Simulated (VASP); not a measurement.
```
CdSe
1.0
    0.00000     3.09567     3.09567
    3.09567     0.00000     3.09567
    3.09567     3.09567     0.00000
Cd Se
1 1
Direct
  0.00000   0.00000   0.00000
  0.25000   0.25000   0.25000
```

All values below come from PBE GGA, VASP's PBE PAW potentials (set 64) (plane waves; VASP 6.6.1). Run with 480 eV cut-off, 8×8×8 Γ-centred mesh, Gaussian smearing of 0.050 eV, potentials Cd Se.

Stress in GPa, positive for a compressed cell; the cube axes lie along x, y and z, and the ions stay on their sites.

```
strain                       σxx   σyy   σzz
--------------------------  ----  ----  ----
none                        0.32  0.32  0.32
εxx = -1.0 %, εyy = -1.0 %  1.35  1.35  1.18
εxx = -2.0 %, εyy = -2.0 %  2.48  2.48  2.16
```

Task: Fit C11 and C12 to these rows, and predict the stress for εxx = +3.0 %, εyy = +3.0 %, εzz = +3.0 %.

Result: Least squares on Δσ_i = −C11 ε_i − C12 (ε_j + ε_k) over all components shown gives C11 = 62 GPa and C12 = 45 GPa, and so σxx, σyy, σzz = -4.25, -4.25, -4.25 GPa. The run gave -3.02, -3.02, -3.02 GPa; the difference holds the non-linear terms and numerical noise.

Left out are shears, moved atoms, failed runs and, from the fit, strains over 2.5 %.

The compound is CdSe in the zinc blende structure, whereas wurtzite is the usual form.
